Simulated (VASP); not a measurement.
Given:

```
CELL_PARAMETERS angstrom
      3.61926     0.00000     0.00000
     -1.80963     3.13437     0.00000
      0.00000     0.00000    26.90418
ATOMIC_POSITIONS crystal
  O  0.33333 0.66667 0.30693
  O  0.00000 0.00000 0.41666
  O  0.66667 0.33333 0.36410
  O  0.66667 0.33333 0.52799
  O  0.33333 0.66667 0.47201
  O  0.33333 0.66667 0.63590
  O  0.00000 0.00000 0.58334
  O  0.66667 0.33333 0.69307
  Zr 0.00000 0.00000 0.33649
  Zr 0.66667 0.33333 0.44453
  Zr 0.33333 0.66667 0.55547
  Zr 0.00000 0.00000 0.66351
```

The numbers are results of PBE GGA, VASP's PBE PAW potentials (set 64) (plane waves; VASP), not measurements. Numerical set-up: PREC = Normal, 450 eV cut-off, 6×6×1 Γ-centred mesh, Gaussian smearing of 0.050 eV, potentials O Zr_sv.

Predict the energy per atom (σ→0).

- energy per atom (σ→0): -9.429 eV/atom

The absolute energy has meaning only against runs of the same code, potentials and settings.

The cell is a thin slab with vacuum, built from ZrO2 (fluorite, the high-temperature cubic form, which is unstable at 0 K; the monoclinic form is the stable one): (111) face.
